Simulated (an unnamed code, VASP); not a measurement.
# Co (dimer Co chain): VASP beside the unnamed code, part 2 of 2

Wanted: the spread between two codes on one cell, functional and k mesh. The structure shown is the start of the unnamed-code relaxation below; VASP solves that cell, so the two are compared at the walk's first step.

VASP 6.6.1 and the unnamed code.

So far. Step 4 (Differences): The forces differ by 565 meV/Å r.m.s., which is 187.1 % of the r.m.s. force of 0.302 eV/Å (both taken over all components). Moments aren't recorded for both runs of this pair, so they may hold unlike magnetic states.

## Step 5: unnamed code: relaxation, LDA

Level of this step: the unnamed code beside VASP: Kohn-Sham DFT, plane waves, LDA (unnamed code).

The two programs are compared at the cell with which this relaxation starts, whose forces are those of its first step.

The structure compared here is the start of the unnamed-code relaxation; VASP solves that cell, so the two are compared at the walk's first step.

Input file input.yaml:

```yaml
crystal:
  lattice:
    - [7.5, 0.0, 0.0]
    - [0.0, 7.5, 0.0]
    - [0.0, 0.0, 4.788]
  atoms:
    - { symbol: Co, position: [0.5, 0.5, 0.0], spin: 2.0 }
    - { symbol: Co, position: [0.5, 0.5, 0.45], spin: 2.0 }
magnetization:
  spin_polarized: true
kpoints:
  mp_grid: { grid: [1, 1, 17] }
scf:
  occupations: { method: fermi_dirac, width: 0.05 }
hamiltonian:
  xc: lda
relax:
  cell: { fix: [a, b, alpha, beta, gamma] }
  max_steps: 60
```

On the command line:

```sh
$ dft run input.yaml --threads 4 --pin off --max-ram 8192MiB --backend cpu --events-out ev --progress --plain --runs-dir out
```

Numbers of over 12 decimals in the logs are rounded to 6 here.

The log of the run:

```text
[...]
Crystal: 2 atoms, lattice volume = 269.325 Å³
Basis set: ecut = 420 eV, 5249 PW (Γ)
Bands: 23, of which v1, the nominal top of the filled ones, is band 17 counted from 1 (16 counted from 0)
Symmetry: 16 space group operations
[...]
k-points: 9 of 17
[...]
Starting moments: Σ|m| = 4 μB on 2 of 2 sites
[...]
0.000000      -0.132140       0.000000
        0.000000       0.000000      -0.001653
  P = ⅓ Tr σ = -0.0886 GPa (-0.886 kbar)
--- Relaxed structure (6 steps of the walk, 5 accepted, 1 SCFs on fresh bases) ---
[...]
cell:  # Å, volume = 234.4636 Å³
    - [7.5, 0.0, 0.0]
    - [0.0, 7.5, 0.0]
    - [0.0, 0.0, 4.168242]
  atoms:
    - { symbol: Co, position: [0.5, 0.5, -0.024645] }
    - { symbol: Co, position: [0.5, 0.5, 0.474645] }
[key lines of the parts left out:]
SCF converged after 9 iterations
Magnetization: 4.2958 μB (19.1479 up, 14.8521 down)
Free energy (F): -10117.830808 eV
Fermi energy:    -2.737406 eV
```

The job ended after 12 s (4 threads of Arm Neoverse V2, shared host).

## Step 6: VASP: single point, LDA, start cell

The same cell, functional (in two slightly different forms), mesh and smearing now go to VASP, with its own data sets.

Input file INCAR:

```
SYSTEM = Co
PREC = Accurate
ENCUT = 520
EDIFF = 1E-06
NELM = 200
ISMEAR = -1
SIGMA = 0.05
LREAL = .FALSE.
ALGO = Normal
GGA = CA
NBANDS = 19
ISPIN = 2
MAGMOM = 1.96 1.96
LASPH = .TRUE.
LMAXMIX = 4
LORBIT = 11
LWAVE = .FALSE.
LCHARG = .FALSE.
ISIF = 2
GGA_COMPAT = .FALSE.
KPAR = 2
```

Input file POSCAR:

```
Co
1.0
    7.5000000000      0.0000000000      0.0000000000
    0.0000000000      7.5000000000      0.0000000000
    0.0000000000      0.0000000000      4.7880000000
Co
2
Direct
    0.5000000000      0.5000000000      0.0000000000
    0.5000000000      0.5000000000      0.4500000000
```

Input file KPOINTS:

```
Automatic mesh
0
Gamma
1 1 17
0 0 0
```

The projector-augmented-wave data sets are Co (LDA family, release 64).

On the command line:

```sh
$ mpirun -np 2 vasp_std
```

The log of the run:

```text
[banner, memory and clock lines left out]
running    2 mpi-ranks, on    1 nodes
[...]
LDA part: xc-table for (Slater(with rela. corr.)+CA(PZ))
 , standard interpolation
 POSCAR, INCAR and KPOINTS ok, starting setup
[...]
entering main loop
       N       E                     dE             d eps       ncg     rms          rms(c)
DAV:   1     0.832855164429E+02    0.83286E+02   -0.53747E+03   684   0.659E+02
DAV:   2    -0.530684775543E+01   -0.88592E+02   -0.75639E+02   702   0.158E+02
DAV:   3    -0.856049254135E+01   -0.32536E+01   -0.31781E+01   774   0.363E+01
DAV:   4    -0.860154086735E+01   -0.41048E-01   -0.41006E-01   780   0.561E+00
[...]
DAV:  18    -0.805282351731E+01   -0.50466E-05   -0.76549E-07   690   0.434E-03    0.916E-04
DAV:  19    -0.805282500736E+01   -0.14901E-05   -0.18767E-07   567   0.158E-03    0.575E-04
DAV:  20    -0.805282555166E+01   -0.54430E-06   -0.75463E-08   548   0.743E-04
   1 F= -.80528256E+01 E0= -.80237871E+01  d E =-.580770E-01  mag=     4.4935
```

OUTCAR, selected parts (step 6):

```text
  Total       -0.2360029     -0.2360029     -6.9781849      0.0000000      0.0000000      0.0000000
  in kB       -1.4039490     -1.4039490    -41.5122608      0.0000000      0.0000000      0.0000000
  external PRESSURE =     -14.7733863 kB  Pullay stress =       0.0000000 kB

 POSITION                                       TOTAL-FORCE (eV/Angst)
 -----------------------------------------------------------------------------------
      3.75000      3.75000      0.00000         0.000000      0.000000      0.876756
      3.75000      3.75000      2.15460         0.000000     -0.000000     -0.876756
 -----------------------------------------------------------------------------------
    total drift:                                0.000000      0.000000      0.000013

  FREE ENERGIE OF THE ION-ELECTRON SYSTEM (eV)
  ---------------------------------------------------
  free  energy   TOTEN  =        -8.0528255517 eV

  energy  without entropy=       -7.9947485722  energy(sigma->0) =       -8.02378706

 magnetization (x)
# of ion       s       p       d       tot
------------------------------------------
    1        0.042   0.005   2.115   2.161
    2        0.042   0.005   2.115   2.161
--------------------------------------------------
tot          0.083   0.010   4.229   4.323

[... 2 parts as in an earlier step ...]

[... 1 further part left out ...]
[key lines of the parts left out:]
E-fermi :  -3.5362
```

## Step 7: Side by side

What differs besides the data sets and the points named for the pairs above, as far as they apply: the two LDA forms differ slightly; the data sets hold 34 valence electrons in the unnamed code (on its default PAW (the set named soft_2) files) and 18 in VASP; VASP's log shows a relativistic correction to its local exchange, the unnamed code's none. Total energies have different zeros and are not compared.

Forces (eV/Å; atoms numbered as in POSCAR):

| atom | unnamed code x, y, z | VASP x, y, z |
| --- | --- | --- |
| Co1 | 0.000, 0.000, 0.913 | 0.000, 0.000, 0.877 |
| Co2 | 0.000, 0.000, -0.913 | 0.000, 0.000, -0.877 |

The forces differ by 21 meV/Å r.m.s., which is 4.2 % of the r.m.s. force of 0.506 eV/Å (both taken over all components). Moments aren't recorded for both runs of this pair, so they may hold unlike magnetic states.

## Step 8: unnamed code: relaxation, PBE

The two programs are compared at the cell with which this relaxation starts, whose forces are those of its first step.

The structure compared here is the start of the unnamed-code relaxation; VASP solves that cell, so the two are compared at the walk's first step.

Edit input.yaml of step 5 so:

```diff
@@ -15,3 +15,4 @@
 hamiltonian:
-  xc: lda
+  xc: pbe
+  pseudopotentials: { kind: paw, source: jth }
 relax:
```

On the command line:

```sh
$ dft run input.yaml --threads 4 --pin off --max-ram 8192MiB --backend cpu --events-out ev --progress --plain --runs-dir out
```

The log of the run:

```text
[...]
0.000000      -0.141369       0.000000
        0.000000       0.000000       0.003390
  P = ⅓ Tr σ = -0.0931 GPa (-0.931 kbar)
--- Relaxed structure (6 steps of the walk, 6 accepted, 1 SCFs on fresh bases) ---
[...]
cell:  # Å, volume = 244.6549 Å³
    - [7.5, 0.0, 0.0]
    - [0.0, 7.5, 0.0]
    - [0.0, 0.0, 4.349420]
  atoms:
    - { symbol: Co, position: [0.5, 0.5, -0.016659] }
    - { symbol: Co, position: [0.5, 0.5, 0.466659] }
[key lines of the parts left out:]
SCF converged after 8 iterations
Magnetization: 4.4585 μB (19.2292 up, 14.7708 down)
Free energy (F): -10244.864987 eV
Fermi energy:    -2.370206 eV
```

The job ended after 71 s (4 threads of Arm Neoverse V2, shared host).

## Step 9: VASP: single point, PBE, start cell

The same cell, functional, mesh and smearing now go to VASP, with its own data sets.

Edit INCAR of step 6 so:

```diff
@@ -9,6 +9,6 @@
 ALGO = Normal
-GGA = CA
+GGA = PE
 NBANDS = 19
 ISPIN = 2
-MAGMOM = 1.96 1.96
+MAGMOM = 2.05 2.05
 LASPH = .TRUE.
```

POSCAR is that of step 6.

KPOINTS is that of step 6.

PAW data sets: Co (PBE family, release 64).

On the command line:

```sh
$ mpirun -np 2 vasp_std
```

The log of the run:

```text
[banner, memory and clock lines left out]
running    2 mpi-ranks, on    1 nodes
[...]
LDA part: xc-table for (Slater+PW92), standard interpolation
 POSCAR, INCAR and KPOINTS ok, starting setup
[...]
entering main loop
       N       E                     dE             d eps       ncg     rms          rms(c)
DAV:   1     0.814095591888E+02    0.81410E+02   -0.54182E+03   684   0.661E+02
DAV:   2    -0.483091074430E+01   -0.86240E+02   -0.74081E+02   702   0.155E+02
DAV:   3    -0.798881426657E+01   -0.31579E+01   -0.30905E+01   782   0.356E+01
DAV:   4    -0.802643960416E+01   -0.37625E-01   -0.37583E-01   780   0.528E+00
[...]
DAV:  22    -0.757649565969E+01    0.15608E-05   -0.61076E-06   696   0.181E-02    0.171E-03
DAV:  23    -0.757649799834E+01   -0.23387E-05   -0.78015E-06   690   0.172E-02    0.691E-04
DAV:  24    -0.757649719039E+01    0.80795E-06   -0.18843E-06   672   0.103E-02
   1 F= -.75764972E+01 E0= -.75478609E+01  d E =-.572726E-01  mag=     4.5599
```

OUTCAR, selected parts (step 9):

```text
  Total       -0.2455056     -0.2455056     -4.5213461     -0.0000000      0.0000000      0.0000000
  in kB       -1.4604789     -1.4604789    -26.8968652     -0.0000000      0.0000000      0.0000000
  external PRESSURE =      -9.9392743 kB  Pullay stress =       0.0000000 kB

 POSITION                                       TOTAL-FORCE (eV/Angst)
 -----------------------------------------------------------------------------------
      3.75000      3.75000      0.00000         0.000000      0.000000      0.601668
      3.75000      3.75000      2.15460        -0.000000     -0.000000     -0.601668
 -----------------------------------------------------------------------------------
    total drift:                                0.000000      0.000000     -0.000023

  FREE ENERGIE OF THE ION-ELECTRON SYSTEM (eV)
  ---------------------------------------------------
  free  energy   TOTEN  =        -7.5764971904 eV

  energy  without entropy=       -7.5192245710  energy(sigma->0) =       -7.54786088

 magnetization (x)
# of ion       s       p       d       tot
------------------------------------------
    1        0.046   0.003   2.150   2.199
    2        0.046   0.003   2.150   2.199
--------------------------------------------------
tot          0.092   0.007   4.300   4.398

[... 2 parts as in an earlier step ...]

[... 1 further part left out ...]
[key lines of the parts left out:]
E-fermi :  -3.1837
```

## Step 10: Comparison

What differs besides the data sets and the points named for the pairs above, as far as they apply: the data sets hold 34 valence electrons in the unnamed code (on its PAW jth soft_2 files) and 18 in VASP; the cutoff is 1320 eV in the unnamed code and 520 eV in VASP. Total energies have different zeros and are not compared.

Forces (eV/Å; atoms numbered as in POSCAR):

| atom | unnamed code x, y, z | VASP x, y, z |
| --- | --- | --- |
| Co1 | 0.000, 0.000, 0.627 | 0.000, 0.000, 0.602 |
| Co2 | 0.000, 0.000, -0.627 | 0.000, 0.000, -0.602 |

The forces differ by 15 meV/Å r.m.s., which is 4.2 % of the r.m.s. force of 0.347 eV/Å (both taken over all components). Moments aren't recorded for both runs of this pair, so they may hold unlike magnetic states.

## Step 11: Outcome

* r.m.s. force difference (single point, RPBE, start cell): 187 % of the r.m.s. force
* r.m.s. force difference (single point, LDA, start cell): 4.2 % of the r.m.s. force
* r.m.s. force difference (single point, PBE, start cell): 4.2 % of the r.m.s. force

**Reading.** The r.m.s. force difference is 187 % of the r.m.s. force (single point, RPBE, start cell), beyond the 3 % picked in this series as the mark of a large difference. The data sets hold unlike numbers of valence electrons (34 in the unnamed code and 18 in VASP), so part of the differences may come from the potentials. What causes the difference of the single point, RPBE, start cell pair stays open here. What causes the difference of the single point, LDA, start cell pair stays open here. What causes the difference of the single point, PBE, start cell pair stays open here. 7 further pairs of this series are not shown here. How closely two codes agree says nothing of how well the functional describes the real material.

[Lines on the potential files, build, host, timing and source positions are cut from VASP's logs without a mark.]

[Logs are printed without paths, hosts, clocks, repeated set-up lines and the standing remarks that a program may print on its own settings, such as how far it seeks lower states.]

[Hosts, paths, dates, database ids (printed as entryN), source tags and the programs' standing remarks are cut or masked in the printed files.]

[VASP runs that did not converge can be left out without a line of their own.]
